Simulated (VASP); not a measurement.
Calculation: PBEsol GGA, VASP's PBE PAW potentials (set 64) (plane waves; VASP). For the alloy's cell: Numerical set-up: 520 eV cut-off, 9×9×9 Γ-centred mesh, tetrahedra with Blöchl corrections, potentials Ti_sv C Nb_sv.

| end member | E (eV/atom) | V (Å³/atom) | gap (eV) |
|---|---|---|---|
| NbC (rock salt) | -10.9286 | 11.00 | 0.00 |
| TiC (rock salt) | -9.9009 | 9.90 | 0.00 |

An ordered cell with a fraction 0.25 of the second end member relaxes to

```yaml
crystal:
  lattice:
    - [4.41542, 0.00000, 0.00000]
    - [0.00000, 4.41542, 0.00000]
    - [0.00000, 0.00000, 4.41542]
  atoms:
    - { symbol: Ti, position: [0.00000, 0.00000, 0.00000] }
    - { symbol: C, position: [0.50000, 0.50000, 0.50000] }
    - { symbol: C, position: [0.00000, 0.00000, 0.50000] }
    - { symbol: C, position: [0.00000, 0.50000, 0.00000] }
    - { symbol: C, position: [0.50000, 0.00000, 0.00000] }
    - { symbol: Nb, position: [0.50000, 0.50000, 0.00000] }
    - { symbol: Nb, position: [0.50000, 0.00000, 0.50000] }
    - { symbol: Nb, position: [0.00000, 0.50000, 0.50000] }
```

Question: Estimate the mixing energy, the deviation from a linear volume and the gap.

Answer: Its energy is -10.6937 eV/atom, so the mixing energy is -22 meV/atom. The volume of 10.76 Å³/atom lies +0.3 % from the linear mean. The cell is without a gap at this level.
